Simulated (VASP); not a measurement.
## LaScSi: structure and properties in VASP

What structure does LaScSi take at this level, and what are its properties? The steps: relaxing cell and atoms (LDA), second relaxation, density, ELF and potential (LDA), band structure (LDA), total and projected DOS (LDA) and independent-particle dielectric function (LDA). The start is a computed cell from the Materials Project.

Program: VASP 6.6.1. Level of theory: LDA; plane waves and PAW (La, Sc_sv, Si). Results are calculated unless marked as measured.

### 1. Starting point

Before any relaxation, the start is as follows. The structure is tetragonal, space group I4/mmm (No. 139). Conventional cell: a = 4.353 Å, b = 4.353 Å, c = 16.285 Å, α = 90.00°, β = 90.00°, γ = 90.00°. La has 5 Si at 3.22 to 3.34 Å nearest. Sc has 4 Si at 2.90 Å and 4 Sc at 3.08 Å nearest. Nearest to Si lie 4 Sc at 2.90 Å and 5 La at 3.22 to 3.34 Å. Farther neighbours are not listed.

As a file:

```xyz
6
Lattice="0.0000 -4.3532 0.0000 -4.3532 0.0000 0.0000 2.1766 -2.1766 -8.1427" Properties=species:S:1:pos:R:3 pbc="T T T"
La   -2.1766   -2.1766   -2.8807
La    0.0000   -4.3532   -5.2620
Sc    0.0000   -2.1766    0.0000
Sc   -2.1766    0.0000    0.0000
Si   -2.1766   -2.1766   -6.2195
Si    0.0000   -4.3532   -1.9231
```

### 2. Relaxing cell and atoms (LDA)

Properties are meant for the cell that this level of theory prefers, so cell and atoms are relaxed first (ISIF = 3) until forces and stress are small; EDIFFG sets the threshold. LDA, the lowest rung, knows the local density alone.

INCAR reads:

```
SYSTEM = LaScSi
PREC = Accurate
ENCUT = 400
EDIFF = 1E-06
NELM = 100
ISMEAR = 1
SIGMA = 0.2
LREAL = .FALSE.
ALGO = Normal
GGA = CA
NBANDS = 32
LASPH = .TRUE.
LORBIT = 11
LWAVE = .FALSE.
LCHARG = .FALSE.
KPAR = 4
IBRION = 2
NSW = 60
ISIF = 3
EDIFFG = -0.01
```

POSCAR reads:

```
LaScSi
1.0
    0.0000000000     -4.3531646388      0.0000000000
   -4.3531646388      0.0000000000      0.0000000000
    2.1765823194     -2.1765823194     -8.1426622120
La Sc Si
2 2 2
Direct
    0.3231123200      0.6768876800      0.3537753600
    0.6768876800      0.3231123200      0.6462246400
    0.5000000000      0.0000000000      0.0000000000
    0.0000000000      0.5000000000      0.0000000000
    0.1180890400      0.8819109600      0.7638219200
    0.8819109600      0.1180890400      0.2361780800
```

KPOINTS reads:

```
Automatic mesh
0
Gamma
5 5 5
0 0 0
```

PAW data sets: La, Sc_sv and Si (LDA family, release 64).

Launch:

```bash
$ mpirun -np 4 vasp_std
```

The program printed:

```text
[banner, memory and clock lines left out]
running    4 mpi-ranks, on    1 nodes
 distrk:  each k-point on    1 cores,    4 groups
 distr:  one band on    1 cores,    1 groups

 POSCAR found type information on POSCAR LaScSi
 POSCAR found :  3 types and       6 ions
 LDA part: xc-table for (Slater(with rela. corr.)+CA(PZ))
 , standard interpolation
 POSCAR, INCAR and KPOINTS ok, starting setup
 FFT: planning ... GRIDC
 FFT: planning ... GRID_SOFT
 FFT: planning ... GRID
 WAVECAR not read
 entering main loop
       N       E                     dE             d eps       ncg     rms          rms(c)
DAV:   1     0.767499343087E+03    0.76750E+03   -0.17312E+04  1152   0.173E+03
DAV:   2     0.696643479903E+02   -0.69783E+03   -0.68687E+03  1976   0.576E+02
DAV:   3    -0.303343435531E+02   -0.99999E+02   -0.98861E+02  1880   0.288E+02
DAV:   4    -0.425075163379E+02   -0.12173E+02   -0.12020E+02  2144   0.758E+01
DAV:   5    -0.438632726771E+02   -0.13558E+01   -0.13236E+01  2128   0.255E+01    0.109E+01
DAV:   6    -0.411787572116E+02    0.26845E+01   -0.38722E+01  1808   0.318E+01    0.575E+00
DAV:   7    -0.402519978790E+02    0.92676E+00   -0.13414E+01  2272   0.198E+01    0.380E+00
DAV:   8    -0.400860207627E+02    0.16598E+00   -0.18194E+00  1976   0.102E+01    0.107E+00
DAV:   9    -0.400704343191E+02    0.15586E-01   -0.21128E-01  2128   0.323E+00    0.438E-01
DAV:  10    -0.400675636880E+02    0.28706E-02   -0.40391E-02  2240   0.127E+00    0.154E-01
DAV:  11    -0.400674513239E+02    0.11236E-03   -0.54390E-03  2120   0.457E-01    0.112E-01
DAV:  12    -0.400676455775E+02   -0.19425E-03   -0.27637E-03  2128   0.351E-01    0.768E-02
DAV:  13    -0.400675110864E+02    0.13449E-03   -0.90969E-04  2200   0.178E-01    0.233E-02
DAV:  14    -0.400675033671E+02    0.77193E-05   -0.10218E-04  2112   0.602E-02    0.120E-02
DAV:  15    -0.400675010426E+02    0.23245E-05   -0.16141E-05  1664   0.332E-02    0.451E-03
DAV:  16    -0.400675010164E+02    0.26206E-07   -0.13182E-06  1024   0.127E-02
   1 F= -.40067501E+02 E0= -.40064722E+02  d E =-.400675E+02
 curvature:   0.00 expect dE= 0.000E+00 dE for cont linesearch  0.000E+00
 trial: gam= 0.00000 g(F)=  0.473E-02 g(S)=  0.646E+00 ort = 0.000E+00 (trialstep = 0.100E+01)
 search vector abs. value=  0.650E+00
 bond charge predicted
       N       E                     dE             d eps       ncg     rms          rms(c)
DAV:   1    -0.455357082402E+02   -0.54682E+01   -0.16931E+02  1400   0.135E+02    0.150E+01
DAV:   2    -0.418656139224E+02    0.36701E+01   -0.26344E+01  1832   0.507E+01    0.557E+00
DAV:   3    -0.408589035849E+02    0.10067E+01   -0.10593E+01  2104   0.179E+01    0.487E+00
DAV:   4    -0.402205742724E+02    0.63833E+00   -0.31846E+00  1664   0.143E+01    0.177E+00
DAV:   5    -0.402304340416E+02   -0.98598E-02   -0.29417E-01  2232   0.432E+00    0.673E-01
DAV:   6    -0.402324410722E+02   -0.20070E-02   -0.40018E-02  2144   0.156E+00    0.321E-01
DAV:   7    -0.402343683578E+02   -0.19273E-02   -0.11293E-02  2296   0.717E-01    0.117E-01
DAV:   8    -0.402346361503E+02   -0.26779E-03   -0.20394E-03  2272   0.309E-01    0.520E-02
DAV:   9    -0.402346509661E+02   -0.14816E-04   -0.45812E-04  2112   0.172E-01    0.159E-02
DAV:  10    -0.402346525823E+02   -0.16162E-05   -0.81906E-05  2104   0.641E-02    0.768E-03
DAV:  11    -0.402346539293E+02   -0.13470E-05   -0.17672E-05  1928   0.313E-02    0.437E-03
DAV:  12    -0.402346541965E+02   -0.26715E-06   -0.32021E-06  1392   0.150E-02
   2 F= -.40234654E+02 E0= -.40234305E+02  d E =-.167153E+00
[...]
3 F= -.40294054E+02 E0= -.40292991E+02  d E =-.226553E+00
[...]
4 F= -.40293963E+02 E0= -.40292935E+02  d E =-.226462E+00
[...]
5 F= -.40295338E+02 E0= -.40294059E+02  d E =-.137449E-02
[...]
6 F= -.40297079E+02 E0= -.40294951E+02  d E =-.311580E-02
[...]
7 F= -.40297017E+02 E0= -.40294801E+02  d E =0.625676E-04
 trial-energy change:    0.000063  1 .order    0.000063   -0.000470    0.000597
 step:   0.6606(harm=  0.6606)  dis= 0.00028  next Energy=   -40.297183 (dE=-0.103E-03)
 bond charge predicted
       N       E                     dE             d eps       ncg     rms          rms(c)
DAV:   1    -0.402990683772E+02   -0.20520E-02   -0.55583E-02  1520   0.236E+00    0.296E-01
DAV:   2    -0.402986097309E+02    0.45865E-03   -0.20294E-02  1904   0.112E+00    0.173E-01
DAV:   3    -0.402973605657E+02    0.12492E-02   -0.97855E-03  2160   0.508E-01    0.874E-02
DAV:   4    -0.402971892997E+02    0.17127E-03   -0.92893E-04  1760   0.259E-01    0.298E-02
DAV:   5    -0.402971834900E+02    0.58097E-05   -0.11249E-04  2264   0.669E-02    0.128E-02
DAV:   6    -0.402971836407E+02   -0.15072E-06   -0.14283E-05  1808   0.269E-02    0.513E-03
DAV:   7    -0.402971839423E+02   -0.30158E-06   -0.21216E-06  1224   0.140E-02
   8 F= -.40297184E+02 E0= -.40295016E+02  d E =-.104690E-03
 curvature:  -0.33 expect dE=-0.241E-05 dE for cont linesearch -0.261E-06
 trial: gam= 0.06974 g(F)=  0.617E-05 g(S)=  0.112E-05 ort =-0.157E-04 (trialstep = 0.133E+01)
 search vector abs. value=  0.662E-05
 reached required accuracy - stopping structural energy minimisation
```

It took 91 s on 4 MPI ranks of AMD EPYC 9R14 (Zen 4), shared host; peak memory 0.84 GiB; 5.6 min of CPU time.

The logs omit lines about the potential files and the build; timing stands in the text.

Parts of OUTCAR (step 2):

```text
ion  position               nearest neighbor table
   1  0.323  0.677  0.354-   6 3.22   6 3.22   6 3.22   6 3.22   5 3.34
   2  0.677  0.323  0.646-   5 3.22   5 3.22   5 3.22   5 3.22   6 3.34
   3  0.500  0.000  0.000-   5 2.90   5 2.90   6 2.90   6 2.90   4 3.08   4 3.08   4 3.08   4 3.08

  LATTYP: Found a body centered tetragonal cell.
 ALAT       =     4.3531646388
 C/A-ratio  =     3.7410311291

 Subroutine GETGRP returns: Found 16 space group operations
 (whereof 16 operations were pure point group operations)

The static configuration has the point symmetry D_4h.

 Found     18 irreducible k-points:

   k-points           NKPTS =     18   k-points in BZ     NKDIM =     18   number of bands    NBANDS=     32

   dimension x,y,z NGX =    28 NGY =   28 NGZ =   60
   dimension x,y,z NGXF=    56 NGYF=   56 NGZF=  120

   ENCUT  =  400.0 eV  29.40 Ry    5.42 a.u.   7.10  7.10 14.20*2*pi/ulx,y,z

   NELECT =      52.0000    total number of electrons

 k-points in reciprocal lattice and weights: Automatic mesh
   0.00000000  0.00000000  0.00000000       0.008
   0.20000000  0.00000000  0.00000000       0.064
   0.40000000  0.00000000  0.00000000       0.064
   0.20000000  0.20000000  0.00000000       0.032
   0.40000000  0.20000000  0.00000000       0.128
  -0.40000000  0.20000000 -0.00000000       0.128
  -0.20000000  0.20000000 -0.00000000       0.064
   0.40000000  0.40000000  0.00000000       0.032
  -0.40000000  0.40000000  0.00000000       0.064
[...]
0.00000000  0.00000000  0.40000000       0.016
  -0.20000000  0.00000000  0.40000000       0.032

 average (electrostatic) potential at core
       1 -96.6119       2 -96.6119       3 -43.4184       4 -43.4184       5 -82.7455
       6 -82.7455

 E-fermi :   7.1739

 k-point     1 :       0.0000    0.0000    0.0000
  band No.  band energies     occupation
    ...
     24       6.1353      2.00000
     25       6.7389      2.00873
     26       6.7389      2.00873
     27       6.8577      2.04789
     28       6.8772      2.05678
     29       8.0093     -0.00000
     30       8.3516     -0.00000
     31       8.3516     -0.00000
     32       9.0162     -0.00000

 k-point     2 :       0.2000    0.0000    0.0000
  band No.  band energies     occupation
    ...
     23       5.8187      2.00000
     24       6.0045      2.00000
     25       6.2439      2.00000
     26       6.6501      2.00134
     27       7.2183      0.63388
     28       7.7906     -0.00012
     29       7.8254     -0.00004
     30       7.9177     -0.00000
     31       8.2706     -0.00000
     32       8.7455     -0.00000

 k-point     3 :       0.4000    0.0000    0.0000
  band No.  band energies     occupation
    ...
     21       4.9587      2.00000
     22       5.5635      2.00000
     23       5.8648      2.00000
     24       5.9526      2.00000
     25       6.3568      2.00000
     26       7.3184      0.06474
     27       7.4236     -0.07075
     28       7.6368     -0.00509
     29       7.7374     -0.00050
     30       8.0785     -0.00000
    ...

  Total       -0.0060173     -0.0060173     -0.0081892      0.0000000      0.0000000      0.0000000
  in kB       -0.0682347     -0.0682347     -0.0928639      0.0000000      0.0000000      0.0000000
  external PRESSURE =      -0.0764444 kB  Pullay stress =       0.0000000 kB

  energy-cutoff  :      400.00
  volume of cell :      141.29
      direct lattice vectors                 reciprocal lattice vectors
     0.000000000 -4.232686428  0.000000000     0.000000000 -0.236256575  0.063401248
    -4.232686428  0.000000000  0.000000000    -0.236256575 -0.000000000 -0.063401248
     2.116343214 -2.116343214 -7.886280057     0.000000000 -0.000000000 -0.126802497

 POSITION                                       TOTAL-FORCE (eV/Angst)
 -----------------------------------------------------------------------------------
     -2.11634     -2.11634     -2.80855        -0.000000      0.000000      0.000918
      0.00000     -4.23269     -5.07773         0.000000     -0.000000     -0.000918
     -0.00000     -2.11634     -0.00000         0.000000      0.000000      0.000000
     -2.11634     -0.00000     -0.00000         0.000000      0.000000      0.000000
     -2.11634     -2.11634     -6.02247        -0.000000      0.000000     -0.007945
      0.00000     -4.23269     -1.86381         0.000000     -0.000000      0.007945
 -----------------------------------------------------------------------------------
    total drift:                               -0.000000      0.000000      0.000000

  FREE ENERGIE OF THE ION-ELECTRON SYSTEM (eV)
  ---------------------------------------------------
  free  energy   TOTEN  =       -40.2971839423 eV

  energy  without entropy=      -40.2906795163  energy(sigma->0) =      -40.29501580

 reached required accuracy - stopping structural energy minimisation

 total charge
# of ion       s       p       d       f       tot
--------------------------------------------------
    1        2.052   5.599   0.848   0.119   8.618
    2        2.052   5.599   0.848   0.119   8.618
    3        2.265   6.156   1.114   0.000   9.535
    4        2.265   6.156   1.114   0.000   9.535
    5        0.780   0.932   0.000   0.000   1.712
    6        0.780   0.932   0.000   0.000   1.712
--------------------------------------------------
tot         10.194  25.373   3.924   0.238  39.729

[... 3 further parts left out ...]
```

The k-mesh is coarse for a metal. After so large a change of volume the plane waves of the start cell no longer fit, so the final stress carries a basis-set error. The run keeps the 16 symmetry operations of its start, so it cannot find a distortion of lower symmetry.

The steps of the relaxation:

```csv
step,energy less that of the first step (eV),largest force (eV/Å),pressure (GPa),volume (Å³)
1,0.0000,0.1576,-5.36,154.30
2,-0.1672,0.2980,3.27,135.88
3,-0.2266,0.1248,-0.03,141.75
4,-0.2265,0.1319,0.09,141.50
5,-0.2278,0.0993,0.10,141.39
6,-0.2296,0.0056,0.13,141.04
7,-0.2295,0.0110,-0.16,141.61
8,-0.2297,0.0079,-0.01,141.29
```

```
conventional cell, symmetrised  before   after  change
                         a (Å)   4.353   4.233  -2.8 %
                         b (Å)   4.353   4.233  -2.8 %
                         c (Å)  16.285  15.773  -3.1 %
              volume (Å³/atom)   25.72   23.55  -8.4 %
```

The atoms that moved most (Å, as changes of fractional coordinates times the final cell):

```csv
atom,dx,dy,dz,length
La1,0.000,0.000,-0.019,0.019
La2,0.000,0.000,0.019,0.019
```

Final coordinates:

```xyz
6
Lattice="0.0000 -4.2327 0.0000 -4.2327 0.0000 0.0000 2.1163 -2.1163 -7.8863" Properties=species:S:1:pos:R:3 pbc="T T T"
La   -2.1163   -2.1163   -2.8085
La    0.0000   -4.2327   -5.0777
Sc    0.0000   -2.1163    0.0000
Sc   -2.1163    0.0000    0.0000
Si   -2.1163   -2.1163   -6.0225
Si    0.0000   -4.2327   -1.8638
```

This step gave:

```
electrons                       : 52
bands                           : 32
irreducible k-points            : 18
symmetry operations             : 16
free energy (TOTEN)             : -40.30 eV
energy at zero smearing         : -40.30 eV
Fermi energy                    : 7.174 eV
pressure                        : -0.007644 GPa
metallic                        : yes
SCF cycles over all ionic steps : 74
```

It ends with a largest force of 0.008 eV/Å and a pressure of -0.01 GPa.

(Part 1 of 4 ends here.)

[Lines on the potential files, build, host, timing and source positions are cut from VASP's logs without a mark.]

[Logs are printed without paths, hosts, clocks, repeated set-up lines and the standing remarks that a program may print on its own settings, such as how far it seeks lower states.]

[Hosts, paths, dates, database ids (printed as entryN), source tags and the programs' standing remarks are cut or masked in the printed files.]

[A measured line is paired with the nearest computed mode of its activity, which favours agreement.]

[In band tables of VASP the shares of atoms and orbitals are scaled to a sum of 1 inside the atoms' spheres.]
